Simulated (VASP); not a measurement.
Nb (bcc) relaxed at rising pressure, in one space group throughout; other phases were not tried. The pressures are those reached. Computed with LDA (Ceperley-Alder, Perdew-Zunger), VASP's LDA PAW potentials (set 64) (plane waves; VASP).

| P (GPa) | V (Å³/atom) | k-mesh |
|---|---|---|
| -0.04 | 17.097 | 16×16×16 |
| 5.02 | 16.695 | 16×16×16 |
| 9.83 | 16.340 | 16×16×16 |
| 19.89 | 15.689 | 16×16×16 |
| 29.94 | 15.133 | 16×16×16 |

The run at 44.98 GPa used a 17×17×17 mesh, which can shift it slightly against these rows.

Q: Fit an equation of state and predict the volume at 44.98 GPa.

A: Least squares on the third-order Birch-Murnaghan form, P = (3B0/2)(y⁷ − y⁵)[1 + (3/4)(B′ − 4)(y² − 1)] with y = (V0/V)^(1/3), gives V0 = 17.096 Å³/atom, B0 = 202 GPa and B′ = 3.2, and so 14.422 Å³/atom. The run gave 14.393 Å³/atom, -0.2 % from the fit.

Pressures at which the relaxation failed are left out.
